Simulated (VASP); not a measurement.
# HoNb2As3 (P4mm) in VASP: a series of runs

Runs on HoNb2As3. Level: PBE. Tasks: single point, relaxation of cell and atoms.

All numbers are computed with VASP 6.6.1; they aren't measurements. Logs are shortened: lines on timing, memory, paths and dates and some standing lists are left out, and cuts for length are marked.

## (1) The cell of the first run

The structure is tetragonal, space group P4mm (No. 99). The conventional cell has a = 4.101 Å, b = 4.101 Å, c = 8.425 Å, α = 90.00°, β = 90.00°, γ = 90.00°. Ho (site symmetry 4mm) has 4 As at 2.35 Å within 3.1 Å. Within 2.9 Å of Nb (site symmetry 2mm) lie 3 As at 2.06 to 2.74 Å and 4 Nb at 2.90 Å. As (site symmetry 4mm) has 4 Nb at 2.06 Å within 2.7 Å. Within 3.1 Å of As (site symmetry 2mm) lie 2 Ho at 2.35 Å and 1 Nb at 2.74 Å and 4 As at 2.90 Å.

The cell was built from a structure type or drawn by symmetry, and may not be a known phase.

## (2) Single point, PBE

The input, INCAR:

```
SYSTEM = HoNb2As3
PREC = Accurate ; ENCUT = 500
EDIFF = 1E-6 ; ISMEAR = 0
SIGMA = 0.1 ; LREAL = .False.
LASPH = .True. ; NELM = 200
ALGO = Normal ; ISIF = 2
LWAVE = .False. ; LCHARG = .True.
GGA = PE ; LELF = .True.
LVHAR = .True. ; NBANDS = 34
GGA_COMPAT = .False. ; LMAXMIX = 6
```

The input, KPOINTS:

```
regular mesh
0
Gamma
  4 4 2
  0 0 0
```

The input, POSCAR:

```
HoNb2As3
1.0
    4.1010796200      0.0000000000      0.0000000000
    0.0000000000      4.1010796200      0.0000000000
    0.0000000000      0.0000000000      8.4253695500
Ho Nb As
1 2 3
Direct
    0.0000000000      0.0000000000      0.2487923200
    0.5000000000      0.0000000000      0.7116494600
    0.0000000000      0.5000000000      0.7116494600
    0.0000000000      0.0000000000      0.7343650000
    0.5000000000      0.0000000000      0.3862331000
    0.0000000000      0.5000000000      0.3862331000
```

Potentials or basis: VASP PAW PBE potentials, release 64 (Ho_3, Nb_sv, As), 4f in core.

Run with:

```
$ cat potpaw_PBE.64/Ho_3/POTCAR potpaw_PBE.64/Nb_sv/POTCAR potpaw_PBE.64/As/POTCAR > POTCAR
$ mpirun -np 1 vasp_std > vasp.out
```

OUTCAR:

```text
SYSTEM = HoNb2As3
   PREC = Accurate
   ENCUT = 500
   EDIFF = 1E-6
   ISMEAR = 0
   LREAL = .False.
   LASPH = .True.
   NELM = 200
   ISIF = 2
   GGA = PE

 ion  position               nearest neighbor table
   1  0.000  0.000  0.249-   5 2.35   6 2.35   6 2.35   5 2.35
   2  0.500  0.000  0.712-   4 2.06   4 2.06   5 2.74   3 2.90   3 2.90   3 2.90   3 2.90
   3  0.000  0.500  0.712-   4 2.06   4 2.06   6 2.74   2 2.90   2 2.90   2 2.90   2 2.90
   4  0.000  0.000  0.734-   2 2.06   3 2.06   3 2.06   2 2.06
   5  0.500  0.000  0.386-   1 2.35   1 2.35   2 2.74   6 2.90   6 2.90   6 2.90   6 2.90
   6  0.000  0.500  0.386-   1 2.35   1 2.35   3 2.74   5 2.90   5 2.90   5 2.90   5 2.90

  LATTYP: Found a simple tetragonal cell.
 ALAT       =     4.1010796200
 C/A-ratio  =     2.0544272071

  Lattice vectors:

 A1 = (   4.1010796200,   0.0000000000,   0.0000000000)
 A2 = (   0.0000000000,   4.1010796200,   0.0000000000)
 A3 = (   0.0000000000,   0.0000000000,   8.4253695500)

Analysis of symmetry for initial positions (statically):
=====================================================================
 Subroutine PRICEL returns:
 Original cell was already a primitive cell.

 Routine SETGRP: Setting up the symmetry group for a
 simple tetragonal supercell.

 Subroutine GETGRP returns: Found  8 space group operations
 (whereof  8 operations were pure point group operations)
 out of a pool of 16 trial point group operations.

The static configuration has the point symmetry C_4v.

Analysis of symmetry for dynamics (positions and initial velocities):
=====================================================================
 Subroutine PRICEL returns:
 Original cell was already a primitive cell.

 Routine SETGRP: Setting up the symmetry group for a
 simple tetragonal supercell.

 Subroutine GETGRP returns: Found  8 space group operations
 (whereof  8 operations were pure point group operations)
 out of a pool of 16 trial point group operations.

The dynamic configuration has the point symmetry C_4v.

 Subroutine INISYM returns: Found  8 space group operations
 (whereof  8 operations are pure point group operations),
 and found     1 'primitive' translations

----------------------------------------------------------------------------------------

                                     Primitive cell

  volume of cell :     141.7051

  direct lattice vectors                    reciprocal lattice vectors
     4.101079620  0.000000000  0.000000000     0.243838231  0.000000000  0.000000000
     0.000000000  4.101079620  0.000000000     0.000000000  0.243838231  0.000000000
     0.000000000  0.000000000  8.425369550     0.000000000  0.000000000  0.118689156

  length of vectors
     4.101079620  4.101079620  8.425369550     0.243838231  0.243838231  0.118689156

  position of ions in fractional coordinates (direct lattice)
     0.000000000  0.000000000  0.248792320
     0.500000000  0.000000000  0.711649460
     0.000000000  0.500000000  0.711649460
     0.000000000  0.000000000  0.734365000
     0.500000000  0.000000000  0.386233100
     0.000000000  0.500000000  0.386233100

  ion indices of the primitive-cell ions
   primitive index   ion index
                 1           1
                 2           2
                 3           3
                 4           4
                 5           5
                 6           6

----------------------------------------------------------------------------------------

 KPOINTS: regular mesh

Automatic generation of k-mesh.
 Grid dimensions read from file:
 generate k-points for:    4    4    2

 Generating k-lattice:

  Cartesian coordinates                     Fractional coordinates (reciprocal lattice)
     0.060959558  0.000000000  0.000000000     0.250000000  0.000000000  0.000000000
     0.000000000  0.060959558  0.000000000     0.000000000  0.250000000  0.000000000
     0.000000000  0.000000000  0.059344578     0.000000000  0.000000000  0.500000000

  Length of vectors
     0.060959558  0.060959558  0.059344578

  Shift w.r.t. Gamma in fractional coordinates (k-lattice)
     0.000000000  0.000000000  0.000000000

 Subroutine IBZKPT returns following result:
 ===========================================

 Found     12 irreducible k-points:

 Following reciprocal coordinates:
            Coordinates               Weight
  0.000000  0.000000  0.000000      1.000000
  0.250000  0.000000  0.000000      4.000000
  0.500000  0.000000  0.000000      2.000000
  0.250000  0.250000  0.000000      4.000000
  0.500000  0.250000  0.000000      4.000000
  0.500000  0.500000  0.000000      1.000000
  0.000000  0.000000  0.500000      1.000000
  0.250000  0.000000  0.500000      4.000000
  0.500000  0.000000  0.500000      2.000000
  0.250000  0.250000  0.500000      4.000000
  0.500000  0.250000  0.500000      4.000000
  0.500000  0.500000  0.500000      1.000000
   k-points           NKPTS =     12   k-points in BZ     NKDIM =     12   number of bands    NBANDS=     34
   number of dos      NEDOS =    301   number of ions     NIONS =      6
   total plane-waves  NPLWV =  57600
   dimension x,y,z NGX =    30 NGY =   30 NGZ =   64
   dimension x,y,z NGXF=    60 NGYF=   60 NGZF=  128
   ions per type =               1   2   3
   NGX,Y,Z   is equivalent  to a cutoff of  12.16, 12.16, 12.63 a.u.
   NGXF,Y,Z  is equivalent  to a cutoff of  24.32, 24.32, 25.26 a.u.
 SYSTEM =  HoNb2As3
   PREC   = accura    normal or accurate (medium, high low for compatibility)
   ISTART =      0    job   : 0-new  1-cont  2-samecut
   ICHARG =      2    charge: 1-file 2-atom 10-const
   ISPIN  =      1    spin polarized calculation?
   LNONCOLLINEAR =      F non collinear calculations
   LSORBIT =      F    spin-orbit coupling
   LASPH  =      T    aspherical Exc in radial PAW
   ENCUT  =  500.0 eV  36.75 Ry    6.06 a.u.   7.48  7.48 15.36*2*pi/ulx,y,z
   NELM   =    200;   NELMIN=  2; NELMDL= -5     # of ELM steps
   EDIFF  = 0.1E-05   stopping-criterion for ELM
   LREAL  =      F    real-space projection
   EDIFFG = 0.1E-04   stopping-criterion for IOM
   NSW    =      0    number of steps for IOM
   IBRION =     -1    ionic relax: 0-MD 1-quasi-New 2-CG
   NFREE  =      0    steps in history (QN), initial steepest desc. (CG)
   ISIF   =      2    stress and relaxation
   ISYM   =      2    0-nonsym 1-usesym 2-fastsym
   POTIM  = 0.5000    time-step for ionic-motion
   TEBEG  =    0.0;   TEEND  =   0.0 temperature during run
   PSTRESS=    0.0 pullay stress
   NELECT =      50.0000    total number of electrons
   NUPDOWN=      -1.0000    fix difference up-down
   EMIN   =  10.00;   EMAX   =-10.00  energy-range for DOS
   EFERMI =   0.00;   METHOD = LEGACY
   ISMEAR =     0;   SIGMA  =   0.10  broadening in eV -4-tet -1-fermi 0-gaus
   EFERMI_NEDOS =   21; number of points for ismear=-14 and -15
   IALGO  =     38    algorithm
   IMIX   =      4    mixing-type and parameters
     AMIX     =   0.40;   BMIX     =  1.00
     AMIX_MAG =   1.60;   BMIX_MAG =  1.00
  volume/ion in A,a.u.               =      23.62       159.38
  Fermi-wavevector in a.u.,A,eV,Ry     =   1.156830  2.186093 18.208088  1.338257
  Thomas-Fermi vector in A             =   2.293447
   LORBIT       =      0    0 simple, 1 ext, 2 COOP (PROOUT), +10 PAW based schemes
   GGA     = PE    functional components
   LHFCALC =     F    Hartree Fock is set to
   AEXX    =    0.0000 exact exchange contribution
   IVDW    =     0    specifies the selected vdW correction
   LEPSILON=     F    determine dielectric tensor
   LRPA    =     F    only Hartree local field effects (RPA)
 non-spin polarized calculation
 Gauss-broadening in eV      SIGMA  =   0.10
  energy-cutoff  :      500.00
  volume of cell :      141.71
 maximum number of plane-waves:      3622
 NGX is ok and might be reduce to    30
   NGX = 15   NGY = 15   NGZ = 31

 number of electron      50.0000002 magnetization

 Free energy of the ion-electron system (eV)
  ---------------------------------------------------
  ext. energy  EPLUGINS =         0.00000000
  ---------------------------------------------------
  free energy    TOTEN  =       -25.29282739 eV

  energy without entropy =      -25.27048340  energy(sigma->0) =      -25.28165539

 E-fermi :   5.5865     XC(G=0):  -9.6497

 val. band max:        5.5144069046   @ k =   0.2500   0.2500   0.0000
 cond. band min:       5.6131833671   @ k =   0.2500   0.0000   0.0000
 fundamental gap:      0.0987764625
 Fermi energy:         5.5865227710

 k-point     1 :       0.0000    0.0000    0.0000
  band No.  band energies     occupation
      1     -49.1754      2.00000
      2     -48.9305      2.00000
      3     -26.2727      2.00000
      4     -26.2727      2.00000
      5     -25.2929      2.00000
      6     -25.0667      2.00000
[... 26 lines left out ...]
     33       8.0532      0.00000
     34       8.4515      0.00000

 k-point     2 :       0.2500    0.0000    0.0000
  band No.  band energies     occupation
      1     -49.1436      2.00000
      2     -48.9704      2.00000
      3     -26.2147      2.00000
      4     -26.2092      2.00000
      5     -25.2568      2.00000
      6     -25.0964      2.00000
[... 26 lines left out ...]
     33       8.4571      0.00000
     34      10.0053      0.00000

 k-point     3 :       0.5000    0.0000    0.0000
  band No.  band energies     occupation
      1     -49.0684      2.00000
      2     -49.0537      2.00000
      3     -26.1484      2.00000
      4     -26.1378      2.00000
      5     -25.1784      2.00000
      6     -25.1684      2.00000
[... 26 lines left out ...]
     33       8.9688      0.00000
     34      10.4513      0.00000

 k-point     4 :       0.2500    0.2500    0.0000
  band No.  band energies     occupation
      1     -49.1217      2.00000
      2     -48.9994      2.00000
      3     -26.5677      2.00000
      4     -25.7721      2.00000
      5     -25.2345      2.00000
      6     -25.2282      2.00000
[... 26 lines left out ...]
     33       8.9997      0.00000
     34       9.2824      0.00000

 k-point     5 :       0.5000    0.2500    0.0000
  band No.  band energies     occupation
      1     -49.0678      2.00000
      2     -49.0604      2.00000
      3     -26.6965      2.00000
      4     -25.5474      2.00000
      5     -25.3649      2.00000
      6     -25.1715      2.00000
[... 26 lines left out ...]
     33       9.0371      0.00000
     34       9.3765      0.00000

 k-point     6 :       0.5000    0.5000    0.0000
  band No.  band energies     occupation
      1     -49.0672      2.00000
      2     -49.0672      2.00000
      3     -26.9134      2.00000
      4     -25.4982      2.00000
      5     -25.2870      2.00000
      6     -25.1660      2.00000
[... 26 lines left out ...]
     33       8.6580      0.00000
     34       8.6581      0.00000

 k-point     7 :       0.0000    0.0000    0.5000
  band No.  band energies     occupation
      1     -49.1754      2.00000
      2     -48.9305      2.00000
      3     -26.2727      2.00000
      4     -26.2727      2.00000
      5     -25.2929      2.00000
      6     -25.0667      2.00000
[... 26 lines left out ...]
     33       8.2000      0.00000
     34       8.6398      0.00000

 k-point     8 :       0.2500    0.0000    0.5000
  band No.  band energies     occupation
      1     -49.1436      2.00000
      2     -48.9704      2.00000
      3     -26.2147      2.00000
      4     -26.2092      2.00000
      5     -25.2568      2.00000
      6     -25.0964      2.00000
[... 26 lines left out ...]
     33       8.5212      0.00000
     34       9.0075      0.00000

 k-point     9 :       0.5000    0.0000    0.5000
  band No.  band energies     occupation
      1     -49.0684      2.00000
      2     -49.0537      2.00000
      3     -26.1484      2.00000
      4     -26.1378      2.00000
      5     -25.1784      2.00000
      6     -25.1684      2.00000
[... 26 lines left out ...]
     33       8.2681      0.00000
     34       9.1260      0.00000

 k-point    10 :       0.2500    0.2500    0.5000
  band No.  band energies     occupation
      1     -49.1217      2.00000
      2     -48.9994      2.00000
      3     -26.5677      2.00000
      4     -25.7721      2.00000
      5     -25.2345      2.00000
      6     -25.2282      2.00000
[... 26 lines left out ...]
     33       8.7370      0.00000
     34       9.1610      0.00000

 k-point    11 :       0.5000    0.2500    0.5000
  band No.  band energies     occupation
      1     -49.0678      2.00000
      2     -49.0604      2.00000
      3     -26.6965      2.00000
      4     -25.5474      2.00000
      5     -25.3649      2.00000
      6     -25.1715      2.00000
[... 26 lines left out ...]
     33       8.5630      0.00000
     34       8.8834      0.00000

 k-point    12 :       0.5000    0.5000    0.5000
  band No.  band energies     occupation
      1     -49.0672      2.00000
      2     -49.0672      2.00000
      3     -26.9134      2.00000
      4     -25.4982      2.00000
      5     -25.2870      2.00000
      6     -25.1660      2.00000
[... 26 lines left out ...]
     33       8.5070      0.00000
     34       8.8872      0.00000

------------------------ aborting loop because EDIFF is reached ----------------------------------------

  FORCE on cell =-STRESS in cart. coord.  units (eV):
  Direction    XX          YY          ZZ          XY          YZ          ZX
  --------------------------------------------------------------------------------------
  -------------------------------------------------------------------------------------
  Total       65.7891689     65.7891689      8.0745448      0.0000000      0.0000000     -0.0000000
  in kB      743.8401595    743.8401595     91.2942180      0.0000000      0.0000000     -0.0000000
  external PRESSURE =     526.3248456 kB  Pullay stress =       0.0000000 kB

 VOLUME and BASIS-vectors are now :
 -----------------------------------------------------------------------------
  energy-cutoff  :      500.00
  volume of cell :      141.71
      direct lattice vectors                 reciprocal lattice vectors
     4.101079620  0.000000000  0.000000000     0.243838231  0.000000000  0.000000000
     0.000000000  4.101079620  0.000000000     0.000000000  0.243838231  0.000000000
     0.000000000  0.000000000  8.425369550     0.000000000  0.000000000  0.118689156

 POSITION                                       TOTAL-FORCE (eV/Angst)
 -----------------------------------------------------------------------------------
      0.00000      0.00000      2.09617         0.000000     -0.000000    -10.265824
      2.05054      0.00000      5.99591         0.000000      0.000000     -3.420183
      0.00000      2.05054      5.99591         0.000000     -0.000000     -3.420183
      0.00000      0.00000      6.18730         0.000000     -0.000000      6.154942
      2.05054      0.00000      3.25416         0.000000     -0.000000      5.475624
      0.00000      2.05054      3.25416         0.000000      0.000000      5.475624
 -----------------------------------------------------------------------------------
    total drift:                                0.000000      0.000000      0.001171

  FREE ENERGIE OF THE ION-ELECTRON SYSTEM (eV)
  ---------------------------------------------------
  free  energy   TOTEN  =       -25.2928273892 eV

  energy  without entropy=      -25.2704833998  energy(sigma->0) =      -25.28165539
```

Run time: 34 s. Hardware: 1 thread of Intel Xeon 6975P-C (Granite Rapids), shared host; peak memory 0.26 GiB.

Results:

| Property | Result |
| --- | --- |
| Free energy | -25.2928 eV |
| Pressure | 52.6 GPa |
| Largest force | 10.266 eV/Å |
| Band gap on the k mesh | zero (bands 25 and 26 overlap by 1.38 eV) |

Forces in eV/Å, atoms in the order of the input:
```
Ho    0.000   0.000 -10.266
Nb    0.000   0.000  -3.420
Nb    0.000   0.000  -3.420
As    0.000   0.000   6.155
As    0.000   0.000   5.476
As    0.000   0.000   5.476
```

Stress tensor (GPa, compression positive):
```
74.38  0.00  0.00
 0.00 74.38  0.00
 0.00  0.00  9.13
```

Caveat: the k points lie up to 0.38 Å⁻¹ apart, too coarse for converged energies and pressures of a metal; spin-orbit coupling is left out, which moves the levels of the heavy elements; the 4f electrons are frozen in the core, so they carry no moment and show no levels; forces of over 1 eV/Å act on the atoms, so gaps and moduli don't describe the material at rest.

(Continued in part 2 of 2.)
